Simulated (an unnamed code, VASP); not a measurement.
# Ge (dimer Ge chain) in two plane-wave programs

Wanted: the spread between two codes on one cell, functional and k mesh. The structure shown is the start of the unnamed-code relaxation below; VASP solves that cell, so the two are compared at the walk's first step.

Method: plane waves, with VASP 6.6.1 beside it; PBE and LDA, in the unnamed code.

## 1. The starting structure

The cell holds 2 atoms: 2 Ge. Its edges and angles: a = 7.500 Å, b = 7.500 Å, c = 4.560 Å, α = 90.0°, β = 90.0°, γ = 90.0°. Vacuum lies along a and b. The structure's axis is c.

## 2. The unnamed code: relaxation, PBE

The unnamed code runs on its default PAW (the set named soft_2) files.

The two programs are compared at the cell with which this relaxation starts, whose forces are those of its first step.

Input file input.yaml:

```yaml
crystal:
  lattice:
    - [7.5, 0.0, 0.0]
    - [0.0, 7.5, 0.0]
    - [0.0, 0.0, 4.56]
  atoms:
    - { symbol: Ge, position: [0.5, 0.5, 0.0] }
    - { symbol: Ge, position: [0.5, 0.5, 0.45] }
kpoints:
  mp_grid: { grid: [1, 1, 18] }
scf:
  occupations: { method: fermi_dirac, width: 0.05 }
hamiltonian:
  xc: pbe
relax:
  cell: { fix: [a, b, alpha, beta, gamma] }
  max_steps: 60
```

Run with:

```console
dft run input.yaml --threads 4 --pin off --max-ram 8192MiB --backend cpu --events-out ev --progress --plain --runs-dir out
```

Numbers of over 12 decimals in the logs are rounded to 6 here.

Log:

```text
Engine: dft, aarch64-unknown-linux-gnu
Pseudopotentials: kind: paw
Pseudopotential: Ge, paw, valence charge 14, recommended cutoff 420 eV (normal), Ge.paw
Functional definition: PBE
  parameter kappa = 0.804
  parameter beta = 0.066725
  exchange = pbe_x(kappa = kappa, mu = beta*pi^2/3)
  correlation = pbe_c(beta = beta)
Crystal: 2 atoms, lattice volume = 256.500 Å³
Basis set: ecut = 420 eV, 5039 PW (Γ), exchange–correlation on 108×108×64 points (8 copies of the dense FFT grid, shifted against one another)
Bands: 18, of which v1, the nominal top of the filled ones, is band 14 counted from 1 (13 counted from 0)
Symmetry: 16 space group operations
Space group: P4/mmm (ITA 123), of the structure as read, at distance tolerance 6.4e-5 Å
k-points: 10 of 18
Non-local potential: Ge, projectors of the file, l = 0: 2, l = 1: 2, l = 2: 3, l = 3: 1
PAW form: soft (Blöchl's): semilocal exchange-correlation on the pseudo side does not see the compensation charge
PAW one-centre angular grid: Ge, 590 points (default); XC on 64 Gauss nodes
Initial density: superposition of atomic densities (neutral atoms: chi_scale 0, normalization atom), corrected by the library's trained network
Initial wavefunctions: pseudopotential atomic-orbital guess
Functional: x = pbe(κ = 0.804, μ = 0.219515), c = pbe(β = 0.066725)
SCF iter   1: F=—  HF=-8586.302213 eV  |F-HF|=—  |Δ(HF+E_count)|=         —  Δρ=3.09e-3  dr2=3.17e-2  ethr=1.77e-3  ⟨swp⟩=6.1  Hψ=863  notcnv=0
preconditioner: auto → LDOS  [insulator: Δε(μ)=0.174 eV  Ē_g=7.302 eV  σ=0.050 eV  W_gap=0.61  n_scr=38 (ndim 8)  ℏωp=6.6 eV  f_vac=0.683  D(μ)=2.58/eV (n_scr^D=8)  ε∞_Penn≈1.8  β→1.0]
SCF iter   2: F=—  HF=-8586.305315 eV  |F-HF|=—  |Δ(HF+E_count)|=   3.10e-3  Δρ=1.94e-3  dr2=1.83e-2  ethr=1.13e-4  ⟨swp⟩=2.6  Hψ=453  notcnv=0
SCF iter   3: F=—  HF=-8586.300107 eV  |F-HF|=—  |Δ(HF+E_count)|=   5.21e-3  Δρ=4.40e-4  dr2=1.22e-3  ethr=6.54e-5  ⟨swp⟩=2.4  Hψ=364  notcnv=0
SCF iter   4: F=—  HF=-8586.299894 eV  |F-HF|=—  |Δ(HF+E_count)|=   2.12e-4  Δρ=1.21e-4  dr2=6.82e-5  ethr=4.37e-6  ⟨swp⟩=2.1  Hψ=248  notcnv=0
SCF iter   5: F=—  HF=-8586.299922 eV  |F-HF|=—  |Δ(HF+E_count)|=   2.75e-5  Δρ=5.19e-5  dr2=8.47e-6  ethr=2.43e-7  ⟨swp⟩=2.1  Hψ=325  notcnv=0
SCF iter   6: F=—  HF=-8586.299917 eV  |F-HF|=—  |Δ(HF+E_count)|=   5.26e-6  Δρ=1.40e-5  dr2=6.29e-7  ethr=3.02e-8  ⟨swp⟩=2.0  Hψ=320  notcnv=0
SCF iter   7: F=-8586.299918 eV  HF=-8586.299918 eV  |F-HF|=3.84e-8  |Δ(HF+E_count)|=   1.09e-6  Δρ=3.00e-6  dr2=2.27e-8  ethr=3.57e-10  ⟨swp⟩=4.9  Hψ=574  notcnv=0
SCF 1 converged in 7 iterations: F = -8586.299918 eV  dr2 = 2.27e-8
  greatest PAW one-centre occupation: 0.998 electrons in one spin orbital (limit 2), on the Ge atom at site 1 (counted from 0), in its partial waves of l = 2
relax step   1: F+E_penalty+E_count = -8586.29991777 eV  Δ(F+E_penalty+E_count) = +0.000e0 eV  max|allowed force component| = 4.777e0 eV/Å  Δτ_max = 0.0000 Å  P = +1.760 GPa  Ω = 256.500 Å³  fix = [a, b, alpha, beta, gamma]  reactions: a +0.164, b +0.164 GPa  (7 SCF iters, dr2 threshold 1.00e-7 eV, accepted)
[...]
relax step   2: F+E_penalty+E_count = -8586.84928643 eV  Δ(F+E_penalty+E_count) = -5.494e-1 eV  max|allowed force component| = 7.186e-1 eV/Å  Δτ_max = 0.0869 Å  P = +0.371 GPa  Ω = 262.951 Å³  energy of the carried Pulay correction = -1.921e-4 eV  fix = [a, b, alpha, beta, gamma]  reactions: a +0.174, b +0.174 GPa  (7 SCF iters, dr2 threshold 2.00e-7 eV, accepted)
[...]
relax step   3: F+E_penalty+E_count = -8586.86912275 eV  Δ(F+E_penalty+E_count) = -1.984e-2 eV  max|allowed force component| = 2.775e-1 eV/Å  Δτ_max = 0.0158 Å  P = +0.218 GPa  Ω = 264.127 Å³  energy of the carried Pulay correction = -2.266e-4 eV  fix = [a, b, alpha, beta, gamma]  reactions: a +0.175, b +0.175 GPa  (5 SCF iters, dr2 threshold 2.00e-7 eV, accepted)
[...]
relax step   4: F+E_penalty+E_count = -8586.87298445 eV  Δ(F+E_penalty+E_count) = -3.862e-3 eV  max|allowed force component| = 8.691e-3 eV/Å  Δτ_max = 0.0116 Å  P = +0.077 GPa  Ω = 265.623 Å³  energy of the carried Pulay correction = -2.702e-4 eV  fix = [a, b, alpha, beta, gamma]  reactions: a +0.176, b +0.176 GPa  (5 SCF iters, dr2 threshold 2.00e-7 eV, accepted)
[...]
relax step   5: F+E_penalty+E_count = -8586.87318159 eV  Δ(F+E_penalty+E_count) = -1.971e-4 eV  max|allowed force component| = 3.073e-4 eV/Å  Δτ_max = 0.0004 Å  P = +0.114 GPa  Ω = 265.179 Å³  energy of the carried Pulay correction = -2.573e-4 eV  fix = [a, b, alpha, beta, gamma]  reactions: a +0.176, b +0.176 GPa  (5 SCF iters, dr2 threshold 3.70e-8 eV, accepted)
[...]
relax step   6: F+E_penalty+E_count = -8586.87345294 eV  Δ(F+E_penalty+E_count) = -2.714e-4 eV  max|allowed force component| = 2.618e-4 eV/Å  Δτ_max = 0.0000 Å  P = +0.115 GPa  Ω = 265.179 Å³  fix = [a, b, alpha, beta, gamma]  reactions: a +0.176, b +0.176 GPa  stress off target by 5.93e-3 GPa on what of the cell is left free  SCF on the basis re-selected at this cell (its energy is not comparable with the rows above)  (9 SCF iters)
basis re-selected at this cell: Δ(F+E_penalty+E_count) = -2.714e-4 eV, ΔP = +0.001 GPa vs the last step (what re-selecting the basis moved, of the pressure what is left beyond the Pulay correction that the steps carried, after the strain that the cell walked since its last selection, with what the two solves' SCF thresholds leave and, on support functions, any second-order correction that the steps lacked; it is no m [...]
SCF converged after 9 iterations
Free energy (F): -8586.873453 eV
Harris-Foulkes:  -8586.873453 eV  (|F-HF|=7.28e-12)
Internal energy: -8586.859497 eV  (E = F + TS)
E sigma→0 (E₀):  -8586.866475 eV
Entropy (-TS):   -0.013956 eV (-6.978 meV/atom)
Fermi energy:    -2.628256 eV
--- Per-component energies (eV) ---
  E_band       = -595.688033
  E_kinetic    = 218.042226
  E_local      = -8714.991443  (includes V_loc(G=0)·N_el)
  E_nonlocal   = 831.027850
  E_hartree    = 3904.279000
  E_xc         = -147.792262
  E_vxc        = -124.229342  (∫ρ·V_xc dr)
  E_paw        = -4033.219863  (= ΣΔE_a)
  E_vpaw       = -614.095852  (= ΣTr[D̂ρ^β])
  E_aug_tail   = 0.000579  (compensation charges beyond the density's cutoff)
  E_ewald      = -644.205584
  E_smearing   = -0.013956  (= −TS)
  E_closure    = 0.000000  (closes the sum)
  Σ components = -8586.873453   (vs F -8586.873453, Δ=0.00e0)
--- Forces (eV/Å), atoms counted from 1 ---
  atom   1  Ge    -0.00000000     0.00000000    -0.00026183
  atom   2  Ge    -0.00000000     0.00000000     0.00026183
  max |Σ_I F_I| component: 5.42e-20 eV/Å
--- Stress (GPa, compression-positive) ---
        0.175703       0.000000       0.000000
        0.000000       0.175703       0.000000
        0.000000       0.000000      -0.005933
  P = ⅓ Tr σ = 0.1152 GPa (1.152 kbar)
--- Relaxed structure (5 steps of the walk, 5 accepted, 1 SCFs on fresh bases) ---
  F+E_penalty+E_count = -8586.87345294 eV   max|allowed force component| = 2.618e-4 eV/Å   (the final SCF, on the basis selected at the relaxed cell)
  cell:  # Å, volume = 265.1789 Å³
    - [7.5, 0.0, 0.0]
    - [0.0, 7.5, 0.0]
    - [0.0, 0.0, 4.714291]
  atoms:
    - { symbol: Ge, position: [0.500000, 0.500000, -0.024998] }
    - { symbol: Ge, position: [0.500000, 0.500000, 0.474998] }
```

Wall time 4.1 s (4 threads of Arm Neoverse V2, shared host).

## 3. VASP: single point, PBE, start cell, pair 1

The same cell, functional, mesh and smearing now go to VASP, with its own data sets.

Lines of VASP's logs that name or quote its potential files are left out.

Input file INCAR:

```
SYSTEM = Ge
PREC = Accurate
ENCUT = 410
EDIFF = 1E-06
NELM = 120
ISMEAR = -1
SIGMA = 0.05
LREAL = .FALSE.
ALGO = Normal
GGA = PE
NBANDS = 20
LORBIT = 11
LWAVE = .FALSE.
LCHARG = .FALSE.
ISIF = 2
LASPH = .TRUE.
GGA_COMPAT = .FALSE.
KPAR = 2
```

Input file POSCAR:

```
Ge
1.0
    7.5000000000      0.0000000000      0.0000000000
    0.0000000000      7.5000000000      0.0000000000
    0.0000000000      0.0000000000      4.5600000000
Ge
2
Direct
    0.5000000000      0.5000000000      0.0000000000
    0.5000000000      0.5000000000      0.4500000000
```

Input file KPOINTS:

```
Automatic mesh
0
Gamma
1 1 18
0 0 0
```

The projector-augmented-wave data sets are Ge_d (PBE family, release 64).

Run with:

```console
mpirun -np 2 vasp_std
```

Log:

```text
[banner, memory and clock lines left out]
running    2 mpi-ranks, on    1 nodes
 distrk:  each k-point on    1 cores,    2 groups
 distr:  one band on    1 cores,    1 groups

 POSCAR found type information on POSCAR Ge
 POSCAR found :  1 types and       2 ions
 LDA part: xc-table for (Slater+PW92), standard interpolation
 POSCAR, INCAR and KPOINTS ok, starting setup
 FFT: planning ... GRIDC
 FFT: planning ... GRID_SOFT
 FFT: planning ... GRID
 WAVECAR not read
 entering main loop
       N       E                     dE             d eps       ncg     rms          rms(c)
DAV:   1     0.162729416113E+03    0.16273E+03   -0.13435E+04   444   0.148E+03
DAV:   2     0.162172937895E+02   -0.14651E+03   -0.14162E+03   456   0.317E+02
DAV:   3    -0.448614327707E+01   -0.20703E+02   -0.20378E+02   516   0.125E+02
DAV:   4    -0.558126020749E+01   -0.10951E+01   -0.10928E+01   444   0.306E+01
DAV:   5    -0.562995194872E+01   -0.48692E-01   -0.48689E-01   560   0.688E+00    0.304E+00
DAV:   6    -0.544804145558E+01    0.18191E+00   -0.17951E-01   484   0.239E+00    0.165E+00
DAV:   7    -0.537361334081E+01    0.74428E-01   -0.24175E-01   408   0.248E+00    0.259E-01
DAV:   8    -0.537357362035E+01    0.39720E-04   -0.23929E-02   432   0.107E+00    0.183E-01
DAV:   9    -0.537284565522E+01    0.72797E-03   -0.25178E-03   404   0.389E-01    0.820E-02
DAV:  10    -0.537320740890E+01   -0.36175E-03   -0.30402E-04   408   0.130E-01    0.337E-02
DAV:  11    -0.537382093008E+01   -0.61352E-03   -0.25500E-04   480   0.102E-01    0.296E-02
DAV:  12    -0.537398572412E+01   -0.16479E-03   -0.15699E-04   476   0.813E-02    0.157E-02
DAV:  13    -0.537402244029E+01   -0.36716E-04   -0.16668E-05   412   0.288E-02    0.120E-02
DAV:  14    -0.537406961747E+01   -0.47177E-04   -0.14257E-05   320   0.235E-02    0.175E-03
DAV:  15    -0.537408772713E+01   -0.18110E-04   -0.28870E-06   320   0.116E-02    0.894E-04
DAV:  16    -0.537409234809E+01   -0.46210E-05   -0.57047E-07   332   0.496E-03    0.422E-04
DAV:  17    -0.537409251644E+01   -0.16835E-06   -0.67055E-08   276   0.204E-03
   1 F= -.53740925E+01 E0= -.53628829E+01  d E =-.224193E-01
```

Hardware: 2 MPI ranks of Intel Xeon Platinum 8488C (Sapphire Rapids), shared host.

Parts of OUTCAR (step 3):

```text
ion  position               nearest neighbor table
   1  0.500  0.500  0.000-   2 2.05   2 2.51
   2  0.500  0.500  0.450-   1 2.05   1 2.51

  LATTYP: Found a simple tetragonal cell.
 ALAT       =     7.5000000000
 C/A-ratio  =     0.6080000000

 Subroutine GETGRP returns: Found 16 space group operations
 (whereof  8 operations were pure point group operations)

The static configuration has the point symmetry C_4v.
 The point group associated with its full space group is D_4h.

 Found     10 irreducible k-points:

   k-points           NKPTS =     10   k-points in BZ     NKDIM =     10   number of bands    NBANDS=     20

   dimension x,y,z NGX =    50 NGY =   50 NGZ =   30
   dimension x,y,z NGXF=   100 NGYF=  100 NGZF=   60

   ENCUT  =  410.0 eV  30.13 Ry    5.49 a.u.  12.38 12.38  7.53*2*pi/ulx,y,z

   NELECT =      28.0000    total number of electrons

 k-points in reciprocal lattice and weights: Automatic mesh
   0.00000000  0.00000000  0.00000000       0.056
   0.00000000  0.00000000  0.05555556       0.111
   0.00000000  0.00000000  0.11111111       0.111
   0.00000000  0.00000000  0.16666667       0.111
   0.00000000  0.00000000  0.22222222       0.111
   0.00000000  0.00000000  0.27777778       0.111
   0.00000000  0.00000000  0.33333333       0.111
   0.00000000  0.00000000  0.38888889       0.111
   0.00000000  0.00000000  0.44444444       0.111
   0.00000000  0.00000000  0.50000000       0.056

 average (electrostatic) potential at core
       1 -82.2697       2 -82.2697

 E-fermi :  -3.4104

 k-point     1 :       0.0000    0.0000    0.0000
  band No.  band energies     occupation
    ...
     11     -13.5594      2.00000
     12      -6.4196      2.00000
     13      -5.6964      2.00000
     14      -4.5286      2.00000
     15      -4.5286      2.00000
     16       0.2317      0.00000
     17       1.5746      0.00000
     18       1.5746      0.00000
     19       1.8046      0.00000
     20       3.1061      0.00000

 k-point     2 :       0.0000    0.0000    0.0556
  band No.  band energies     occupation
    ...
     11     -13.5412      2.00000
     12      -6.9139      2.00000
     13      -5.1554      2.00000
     14      -4.5061      2.00000
     15      -4.5061      2.00000
     16       0.2537      0.00000
     17       1.4150      0.00000
     18       1.4150      0.00000
     19       1.8267      0.00000
     20       3.1279      0.00000

 k-point     3 :       0.0000    0.0000    0.1111
  band No.  band energies     occupation
    ...
     11     -13.4868      2.00000
     12      -7.6052      2.00000
     13      -4.4388      2.00000
     14      -4.4388      2.00000
     15      -4.3240      2.00000
     16       0.3195      0.00000
     17       1.0190      0.00000
     18       1.0190      0.00000
     19       1.8931      0.00000
     20       3.1935      0.00000

  Total        0.1509060      0.1509060      7.7846443      0.0000000      0.0000000      0.0000000
  in kB        0.9426053      0.9426053     48.6252655      0.0000000      0.0000000      0.0000000
  external PRESSURE =      16.8368253 kB  Pullay stress =       0.0000000 kB

  energy-cutoff  :      410.00
  volume of cell :      256.50
      direct lattice vectors                 reciprocal lattice vectors
     7.500000000  0.000000000  0.000000000     0.133333333  0.000000000  0.000000000
     0.000000000  7.500000000  0.000000000     0.000000000  0.133333333  0.000000000
     0.000000000  0.000000000  4.560000000     0.000000000  0.000000000  0.219298246

 POSITION                                       TOTAL-FORCE (eV/Angst)
 -----------------------------------------------------------------------------------
      3.75000      3.75000      0.00000         0.000000     -0.000000     -4.777681
      3.75000      3.75000      2.05200         0.000000      0.000000      4.777681
 -----------------------------------------------------------------------------------
    total drift:                               -0.000000     -0.000000     -0.000000

  FREE ENERGIE OF THE ION-ELECTRON SYSTEM (eV)
  ---------------------------------------------------
  free  energy   TOTEN  =        -5.3740925164 eV

  energy  without entropy=       -5.3516732332  energy(sigma->0) =       -5.36288287

 total charge
# of ion       s       p       d       tot
------------------------------------------
    1        1.243   1.125  10.006  12.374
    2        1.243   1.125  10.006  12.374
--------------------------------------------------
tot          2.485   2.249  20.013  24.747

[... 3 further parts left out ...]
```

## 4. Differences

Known differences besides the potentials themselves: the cutoff is 420 eV in the unnamed code and 410 eV in VASP. Total energies have different zeros and are not compared.

Forces (eV/Å; atoms numbered as in POSCAR):

```
atom       unnamed x, y, z          VASP x, y, z
 Ge1  0.000, 0.000, -4.777  0.000, 0.000, -4.778
 Ge2   0.000, 0.000, 4.777   0.000, 0.000, 4.778
```

The forces differ by 0.2 meV/Å r.m.s., which is 0.0 % of the r.m.s. force of 2.758 eV/Å (both taken over all components).

## 5. The unnamed code: relaxation, PBE

The two programs are compared at the cell with which this relaxation starts, whose forces are those of its first step.

The structure compared here is the start of the unnamed-code relaxation; VASP solves that cell, so the two are compared at the walk's first step.

input.yaml, the sections that differ from step 2:

```yaml
crystal:
  lattice:
    - [7.5, 0.0, 0.0]
    - [0.0, 7.5, 0.0]
    - [0.0, 0.0, 4.56]
  atoms:
    - { symbol: Ge, position: [0.5, 0.5, 0.0], spin: 0.3 }
    - { symbol: Ge, position: [0.5, 0.5, 0.45], spin: 0.3 }
magnetization:
  spin_polarized: true
# kpoints, scf, hamiltonian, relax: as in step 2
```

Run with:

```console
dft run input.yaml --threads 4 --pin off --max-ram 8192MiB --backend cpu --events-out ev --progress --plain --runs-dir out
```

Log:

```text
[...]
Crystal: 2 atoms, lattice volume = 256.500 Å³
Basis set: ecut = 420 eV, 5039 PW (Γ), exchange–correlation on 108×108×64 points (8 copies of the dense FFT grid, shifted against one another)
Bands: 19, of which v1, the nominal top of the filled ones, is band 14 counted from 1 (13 counted from 0)
Symmetry: 16 space group operations
[...]
0.000000       0.175703       0.000000
        0.000000       0.000000      -0.005840
  P = ⅓ Tr σ = 0.1152 GPa (1.152 kbar)
--- Relaxed structure (5 steps of the walk, 5 accepted, 1 SCFs on fresh bases) ---
[...]
cell:  # Å, volume = 265.1785 Å³
    - [7.5, 0.0, 0.0]
    - [0.0, 7.5, 0.0]
    - [0.0, 0.0, 4.714285]
  atoms:
    - { symbol: Ge, position: [0.5, 0.5, -0.024998] }
    - { symbol: Ge, position: [0.5, 0.5, 0.474998] }
[key lines of the parts left out:]
SCF converged after 15 iterations
Magnetization: -0.0000 μB (14.0000 up, 14.0000 down)
Free energy (F): -8586.873453 eV
Fermi energy:    -2.628257 eV
```

It took 11 s on 4 threads of Arm Neoverse V2, shared host.

## 6. VASP: single point, PBE, start cell, pair 2

The same cell, functional, mesh and smearing now go to VASP, with its own data sets.

Edit INCAR of step 3 so:

```diff
@@ -4,3 +4,3 @@
 EDIFF = 1E-06
-NELM = 120
+NELM = 200
 ISMEAR = -1
@@ -10,3 +10,5 @@
 GGA = PE
-NBANDS = 20
+NBANDS = 21
+ISPIN = 2
+MAGMOM = -0 -0
 LORBIT = 11
```

POSCAR is that of step 3.

KPOINTS is that of step 3.

Run with:

```console
mpirun -np 2 vasp_std
```

Log:

```text
[... set-up lines as in an earlier step ...]
 entering main loop
       N       E                     dE             d eps       ncg     rms          rms(c)
DAV:   1     0.159366084916E+03    0.15937E+03   -0.13318E+04   977   0.139E+03
DAV:   2     0.153271311848E+02   -0.14404E+03   -0.14072E+03   984   0.305E+02
DAV:   3    -0.471560423493E+01   -0.20043E+02   -0.19906E+02  1089   0.120E+02
DAV:   4    -0.557927971988E+01   -0.86368E+00   -0.86272E+00   898   0.282E+01
[...]
DAV:  16    -0.537408922770E+01   -0.17131E-04   -0.16871E-06   685   0.752E-03    0.112E-03
DAV:  17    -0.537409187559E+01   -0.26479E-05   -0.31153E-07   620   0.386E-03    0.570E-04
DAV:  18    -0.537409244788E+01   -0.57228E-06   -0.93765E-08   594   0.219E-03
   1 F= -.53740924E+01 E0= -.53628828E+01  d E =-.224194E-01  mag=     0.0000
```

OUTCAR, selected parts (step 6):

```text
  Total        0.1524344      0.1524344      7.7833199      0.0000000      0.0000000      0.0000000
  in kB        0.9521517      0.9521517     48.6169930      0.0000000      0.0000000      0.0000000
  external PRESSURE =      16.8404321 kB  Pullay stress =       0.0000000 kB

 POSITION                                       TOTAL-FORCE (eV/Angst)
 -----------------------------------------------------------------------------------
      3.75000      3.75000      0.00000         0.000000     -0.000000     -4.777642
      3.75000      3.75000      2.05200         0.000000      0.000000      4.777642
 -----------------------------------------------------------------------------------
    total drift:                               -0.000000     -0.000000     -0.000000

  FREE ENERGIE OF THE ION-ELECTRON SYSTEM (eV)
  ---------------------------------------------------
  free  energy   TOTEN  =        -5.3740924479 eV

  energy  without entropy=       -5.3516730781  energy(sigma->0) =       -5.36288276

 magnetization (x)
# of ion       s       p       d       tot
------------------------------------------
    1       -0.000  -0.000  -0.000  -0.000
    2       -0.000  -0.000  -0.000  -0.000
--------------------------------------------------
tot         -0.000  -0.000  -0.000  -0.000

[... 1 part as in an earlier step ...]

[... 2 further parts left out ...]
[key lines of the parts left out:]
E-fermi :  -3.4105
```

(Part 1 of 2 ends here.)

[Lines on the potential files, build, host, timing and source positions are cut from VASP's logs without a mark.]

[Logs are printed without paths, hosts, clocks, repeated set-up lines and the standing remarks that a program may print on its own settings, such as how far it seeks lower states.]

[Hosts, paths, dates, database ids (printed as entryN), source tags and the programs' standing remarks are cut or masked in the printed files.]

[VASP runs that did not converge can be left out without a line of their own.]
